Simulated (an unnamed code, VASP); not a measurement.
# NiTe2 (1T-NiTe2 monolayer): VASP beside the unnamed code, part 2 of 2

Wanted: the spread between two codes on one cell, functional and k mesh. Of the first pair: The structure shown is the start of the unnamed-code relaxation below; VASP solves that cell, so the two are compared at the walk's first step.

VASP 6.6.1 and the unnamed code.

So far: Starting point; the unnamed code: relaxation, PBE; VASP: single point, PBE, start cell, pair 1.

### 3. VASP: single point, PBE, start cell, pair 1 (continued)

Level of this step: PBE, no spin polarisation; plane waves and PAW (Te, Ni) (VASP).

Numbers of over 12 decimals in the logs are rounded to 6 here.

OUTCAR, selected parts (step 3):

```text
ion  position               nearest neighbor table
   1  0.667  0.333  0.312-   3 2.52   3 2.52   3 2.52   2 3.32   2 3.32   2 3.32
   2  0.333  0.667  0.399-   3 2.52   3 2.52   3 2.52   1 3.32   1 3.32   1 3.32
   3  0.000  0.000  0.356-   1 2.52   2 2.52   1 2.52   2 2.52   1 2.52   2 2.52

  LATTYP: Found a hexagonal cell.
 ALAT       =     3.7800000000
 C/A-ratio  =     7.6211436508

 Subroutine GETGRP returns: Found 12 space group operations
 (whereof  6 operations were pure point group operations)

The static configuration has the point symmetry C_3v.
 The point group associated with its full space group is D_3d.

 Found     12 irreducible k-points:

   k-points           NKPTS =     12   k-points in BZ     NKDIM =     12   number of bands    NBANDS=     17

   dimension x,y,z NGX =    28 NGY =   28 NGZ =  216
   dimension x,y,z NGXF=    56 NGYF=   56 NGZF=  432

   ENCUT  =  520.0 eV  38.22 Ry    6.18 a.u.   7.03  7.03 53.56*2*pi/ulx,y,z

   NELECT =      22.0000    total number of electrons

 k-points in reciprocal lattice and weights: Automatic mesh
   0.00000000  0.00000000  0.00000000       0.012
   0.11111111 -0.00000000  0.00000000       0.074
   0.22222222  0.00000000  0.00000000       0.074
   0.33333333  0.00000000  0.00000000       0.074
   0.44444444  0.00000000  0.00000000       0.074
   0.11111111  0.11111111  0.00000000       0.074
   0.22222222  0.11111111  0.00000000       0.148
   0.33333333  0.11111111  0.00000000       0.148
   0.44444444  0.11111111  0.00000000       0.074
   0.22222222  0.22222222  0.00000000       0.074
   0.33333333  0.22222222  0.00000000       0.148
   0.33333333  0.33333333  0.00000000       0.025

 dipolmoment           0.000000      0.000000      0.000005 electrons x Angstroem

 average (electrostatic) potential at core
       1 -96.9391       2 -96.9391       3 -94.1022

 E-fermi :  -1.8874

 k-point     1 :       0.0000    0.0000    0.0000
  band No.  band energies     occupation
    ...
      5      -6.0608      2.00000
      6      -4.5897      2.00000
      7      -4.5897      2.00000
      8      -3.7314      2.00000
      9      -2.5114      1.99999
     10      -1.7435      0.10658
     11      -1.7435      0.10658
     12      -0.4722      0.00000
     13      -0.4722      0.00000
     14       1.7668      0.00000
    ...

 k-point     2 :       0.1111   -0.0000    0.0000
  band No.  band energies     occupation
    ...
      7      -4.6499      2.00000
      8      -3.8382      2.00000
      9      -2.6602      2.00000
     10      -2.2618      1.99888
     11      -2.1454      1.98860
     12      -1.0751      0.00000
     13      -0.4030      0.00000
     14       1.9555      0.00000
     15       2.0883      0.00000
     16       2.6559      0.00000
    ...

 k-point     3 :       0.2222    0.0000    0.0000
  band No.  band energies     occupation
    ...
      7      -4.7867      2.00000
      8      -4.1880      2.00000
      9      -3.5231      2.00000
     10      -2.9178      2.00000
     11      -2.2473      1.99851
     12      -1.7456      0.11090
     13      -0.3934      0.00000
     14       2.0327      0.00000
     15       2.4006      0.00000
     16       2.6611      0.00000
    ...

  Total        2.4662783      2.4662782      2.5786748     -0.0000000      0.0000000      0.0000000
  in kB       11.0847649     11.0847647     11.5899346     -0.0000000      0.0000000      0.0000000
  external PRESSURE =      11.2531547 kB  Pullay stress =       0.0000000 kB

  energy-cutoff  :      520.00
  volume of cell :      356.47
      direct lattice vectors                 reciprocal lattice vectors
     3.780000000  0.000000000  0.000000000     0.264550265  0.152738168  0.000000000
    -1.890000000  3.273576000  0.000000000     0.000000000  0.305476335  0.000000000
     0.000000000  0.000000000 28.807923000     0.000000000  0.000000000  0.034712673

 POSITION                                       TOTAL-FORCE (eV/Angst)
 -----------------------------------------------------------------------------------
      1.89000      1.09119      9.00000        -0.000000      0.000000     -1.031617
     -0.00000      2.18238     11.50396         0.000000      0.000000      1.031617
      0.00000      0.00000     10.25198         0.000000      0.000000     -0.000000
 -----------------------------------------------------------------------------------
    total drift:                                0.000000     -0.000000      0.000175

  FREE ENERGIE OF THE ION-ELECTRON SYSTEM (eV)
  ---------------------------------------------------
  free  energy   TOTEN  =       -12.1089435292 eV

  energy  without entropy=      -12.0978406137  energy(sigma->0) =      -12.10339207

 vacuum level on the upper side and lower side of the slab         2.424         2.424

 total charge
# of ion       s       p       d       tot
------------------------------------------
    1        1.394   1.916   0.062   3.372
    2        1.394   1.916   0.062   3.372
    3        0.470   0.601   8.406   9.477
--------------------------------------------------
tot          3.258   4.434   8.529  16.220

[... 3 further parts left out ...]
```

This run has no spin polarisation, so a moment on Ni, if there is one, isn't seen.

### 4. Differences

Known differences besides the potentials themselves: the unnamed code cuts the interaction across the vacuum, VASP repeats the sheet with a dipole correction (LDIPOL); the data sets hold 50 valence electrons in the unnamed code (on its default PAW (the set named soft_2) files) and 22 in VASP; the cutoff is 420 eV in the unnamed code and 520 eV in VASP. Total energies have different zeros and are not compared.

Forces (eV/Å; atoms numbered as in POSCAR):

```csv
atom,"unnamed code x, y, z","VASP x, y, z"
Te1,"0.000, 0.000, -1.047","0.000, 0.000, -1.032"
Te2,"0.000, 0.000, 1.047","0.000, 0.000, 1.032"
Ni3,"0.000, 0.000, 0.000","0.000, 0.000, 0.000"
```

The forces differ by 7.0 meV/Å r.m.s., which is 1.4 % of the r.m.s. force of 0.486 eV/Å (both taken over all components). Where the cell holds vacuum, a pressure given here is an average over it and none of the material.

### 5. The unnamed code: relaxation, PBE

This run makes the geometry at which the two programs are then compared.

The structure compared here is the end of the unnamed-code relaxation.

This is the run of step 2 again, met here at its other cell.

### 6. VASP: single point, PBE, relaxed cell, pair 2

The same cell, functional, mesh and smearing now go to VASP, with its own data sets.

INCAR

```
SYSTEM = NiTe2
PREC = Accurate
ENCUT = 520
EDIFF = 1E-06
NELM = 120
ISMEAR = -1
SIGMA = 0.05
LREAL = .FALSE.
ALGO = Normal
GGA = PE
NBANDS = 17
LASPH = .TRUE.
LORBIT = 11
LWAVE = .FALSE.
LCHARG = .FALSE.
ISIF = 2
LDIPOL = .TRUE.
IDIPOL = 3
DIPOL = 0.5 0.5 0.356
LVHAR = .TRUE.
GGA_COMPAT = .FALSE.
NELMDL = -8
```

POSCAR

```
NiTe2
1.0
    3.7591593000      0.0000000000      0.0000000000
   -1.8795796500      3.2555274507      0.0000000000
    0.0000000000      0.0000000000     28.8079233222
Te Ni
2 1
Direct
    0.6666666667      0.3333333333      0.3077766338
    0.3333333333      0.6666666667      0.4039706668
    0.0000000000      0.0000000000      0.3558736503
```

KPOINTS

```
Automatic mesh
0
Gamma
9 9 1
0 0 0
```

PAW data sets: Te and Ni (PBE family, release 64).

Run with:

```sh
$ mpirun -np 1 vasp_std
```

What it wrote:

```text
[... set-up lines as in an earlier step ...]
 entering main loop
       N       E                     dE             d eps       ncg     rms          rms(c)
DAV:   1     0.138358055616E+03    0.13836E+03   -0.69482E+03   408   0.919E+02
DAV:   2     0.102938015377E+00   -0.13826E+03   -0.13283E+03   543   0.201E+02
DAV:   3    -0.130578143830E+02   -0.13161E+02   -0.13007E+02   513   0.664E+01
DAV:   4    -0.134662319772E+02   -0.40842E+00   -0.40563E+00   613   0.126E+01
[...]
DAV:  26    -0.122246339300E+02   -0.31128E-05   -0.99471E-08   400   0.343E-03    0.635E-04
DAV:  27    -0.122246352079E+02   -0.12779E-05   -0.23022E-08   425   0.698E-04    0.994E-04
DAV:  28    -0.122246360682E+02   -0.86035E-06   -0.13493E-08   384   0.117E-03
   1 F= -.12224636E+02 E0= -.12217188E+02  d E =-.148953E-01
```

OUTCAR, selected parts (step 6):

```text
  Total       -0.0307126     -0.0307126     -0.0106674      0.0000000      0.0000000     -0.0000000
  in kB       -0.1395737     -0.1395737     -0.0484781      0.0000000      0.0000000     -0.0000000
  external PRESSURE =      -0.1092085 kB  Pullay stress =       0.0000000 kB

 POSITION                                       TOTAL-FORCE (eV/Angst)
 -----------------------------------------------------------------------------------
      1.87958      1.08518      8.86641        -0.000000      0.000000      0.001543
     -0.00000      2.17035     11.63756         0.000000     -0.000000     -0.001543
      0.00000      0.00000     10.25198        -0.000000      0.000000     -0.000000
 -----------------------------------------------------------------------------------
    total drift:                               -0.000000     -0.000000      0.000203

  FREE ENERGIE OF THE ION-ELECTRON SYSTEM (eV)
  ---------------------------------------------------
  free  energy   TOTEN  =       -12.2246360682 eV

  energy  without entropy=      -12.2097407594  energy(sigma->0) =      -12.21718841

[... 1 part as in an earlier step ...]

[... 2 further parts left out ...]
[key lines of the parts left out:]
E-fermi :  -2.0463
```

### 7. Side by side

What differs besides the data sets and the points named for the pairs above, as far as they apply: the data sets hold 50 valence electrons in the unnamed code (on its default PAW (the set named soft_2) files) and 22 in VASP. Total energies have different zeros and are not compared.

The largest component of a force difference here is 3 meV/Å. Where the cell holds vacuum, a pressure given here is an average over it and none of the material.

### 8. Summary of results

```
r.m.s. force difference (single point, PBE, start cell, pair 1)   : 1.4 % of the r.m.s. force
r.m.s. force difference (single point, PBE, relaxed cell, pair 2) : 1.2 meV/Å
```

**Reading.** The r.m.s. force difference is 1.4 % of the r.m.s. force (single point, PBE, start cell, pair 1), within the 3 % picked in this series as the mark of a large difference. The data sets hold unlike numbers of valence electrons (50 in the unnamed code and 22 in VASP), so part of the differences may come from the potentials. Such differences can come from data sets, numerical settings and the points named under the comparisons, not from the functional's error against experiment.

[Lines on the potential files, build, host, timing and source positions are cut from VASP's logs without a mark.]

[Logs are printed without paths, hosts, clocks, repeated set-up lines and the standing remarks that a program may print on its own settings, such as how far it seeks lower states.]

[Hosts, paths, dates, database ids (printed as entryN), source tags and the programs' standing remarks are cut or masked in the printed files.]

[VASP runs that did not converge can be left out without a line of their own.]
